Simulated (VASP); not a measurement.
Computed with PBE GGA with D3 dispersion (Becke-Johnson damping), VASP's PBE PAW potentials (set 64) (plane waves; VASP).

Input for VASP

File KPOINTS:
```
k-points along high-symmetry lines
15
Line-mode
Reciprocal
  0.000000   0.000000   0.000000 ! GAMMA
  0.500000   0.000000   0.500000 ! X

  0.500000   0.000000   0.500000 ! X
  0.625000   0.250000   0.625000 ! U

  0.375000   0.375000   0.750000 ! K
  0.000000   0.000000   0.000000 ! GAMMA

  0.000000   0.000000   0.000000 ! GAMMA
  0.500000   0.500000   0.500000 ! L

  0.500000   0.500000   0.500000 ! L
  0.500000   0.250000   0.750000 ! W

  0.500000   0.250000   0.750000 ! W
  0.500000   0.000000   0.500000 ! X
```

File POSCAR:
```
Sn
1
    0.0000000000     3.2848885350     3.2848885350
    3.2848885350    -0.0000000000     3.2848885350
    3.2848885350     3.2848885350     0.0000000000
Sn
2
Direct
  0.0000000000   0.0000000000   0.0000000000
  0.2500000000   0.2500000000   0.2500000000
```

**INCAR**
```
# general
SYSTEM  = Sn
PREC    = Accurate
ENCUT   = 520   # plane-wave cut-off (eV)
LREAL   = .False.   # projection in real space or not
LASPH   = .True.   # aspherical one-centre terms
ICHARG  = 11

# electronic loop
EDIFF   = 1E-7   # SCF stop (eV)
NELM    = 100   # most electronic steps
ALGO    = Normal
LMAXMIX = 4   # l cut-off of mixed one-centre charges

# smearing
ISMEAR  = 0
SIGMA   = 0.05

# functional
GGA     = PE   # PBE
IVDW    = 12   # D3, Becke-Johnson

# output
LWAVE   = .False.
LCHARG  = .False.
LORBIT  = 11
```

POTCAR, in this order: Sn_d (PBE.64 set). Program: vasp_std. Read from the step before: CHGCAR.

The run wrote:

### OSZICAR
```
       N       E                     dE             d eps       ncg     rms          rms(c)
DAV:   1     0.205821234175E+03    0.20582E+03   -0.15132E+04  3244   0.220E+03
DAV:   2     0.132952870117E+02   -0.19253E+03   -0.19072E+03  3240   0.437E+02
DAV:   3    -0.562667468960E+01   -0.18922E+02   -0.18614E+02  3658   0.144E+02
DAV:   4    -0.627782453734E+01   -0.65115E+00   -0.64354E+00  3550   0.281E+01
DAV:   5    -0.630492470057E+01   -0.27100E-01   -0.27085E-01  4410   0.545E+00
DAV:   6    -0.630565918834E+01   -0.73449E-03   -0.73447E-03  3870   0.724E-01
DAV:   7    -0.630569192598E+01   -0.32738E-04   -0.32737E-04  4552   0.137E-01
DAV:   8    -0.630569263064E+01   -0.70466E-06   -0.70470E-06  4004   0.188E-02
DAV:   9    -0.630569263939E+01   -0.87516E-08   -0.88237E-08  2338   0.291E-03
   1 F= -.68958849E+01 E0= -.68937166E+01  d E =-.433669E-02
```

### OUTCAR
```
 val. band max:        5.3173764751   @ k =   0.5000   0.4821   0.5179

 cond. band min:       5.3197528073   @ k =   0.0357   0.0357   0.0357



 k-point     1 :       0.0000    0.0000    0.0000
  band No.  band energies     occupation
      1     -16.3550      2.00000
      2     -16.3550      2.00000
      3     -16.3550      2.00000
      4     -16.3005      2.00000
      5     -16.3005      2.00000
      6     -16.0204      2.00000
      7     -16.0204      2.00000
      8     -16.0204      2.00000
      9     -16.0151      2.00000
     10     -16.0151      2.00000
     11      -5.1028      2.00000
     12       4.3694      2.00000
     13       5.3464      0.43346
     14       5.3464      0.43346
     15       5.3464      0.43346
     16       7.4150      0.00000
     17       7.4150      0.00000
     18       7.4150      0.00000

 k-point     2 :       0.0357    0.0000    0.0357
  band No.  band energies     occupation
      1     -16.3560      2.00000
      2     -16.3557      2.00000
      3     -16.3557      2.00000
      4     -16.2996      2.00000
      5     -16.2977      2.00000
      6     -16.0304      2.00000
      7     -16.0194      2.00000
      8     -16.0194      2.00000
      9     -16.0160      2.00000
     10     -16.0072      2.00000
     11      -5.0868      2.00000
     12       4.1282      2.00000
     13       5.2672      1.85454
     14       5.2672      1.85454
     15       5.5811      0.00000
     16       7.3617      0.00000
     17       7.5142      0.00000
     18       7.5142      0.00000

 k-point     3 :       0.0714    0.0000    0.0714
  band No.  band energies     occupation
      1     -16.3583      2.00000
      2     -16.3577      2.00000
      3     -16.3577      2.00000
      4     -16.2968      2.00000
      5     -16.2901      2.00000
      6     -16.0445      2.00000
      7     -16.0186      2.00000
      8     -16.0166      2.00000
      9     -16.0166      2.00000
     10     -15.9994      2.00000
...
```

The density is held fixed in this step, so its total energy and stress have no physical meaning. The Fermi level and occupations come from the points on the path alone, not from an even mesh. The printed band edges are just the levels on either side of that Fermi level and don't mark a gap: bands 14 and 15 meet at GAMMA. Unless said otherwise, spin-orbit coupling is left out, though it shifts the bands of the heavy elements here.

The compound is Sn in the diamond structure, grey tin, stable below 13 °C. It was relaxed first.
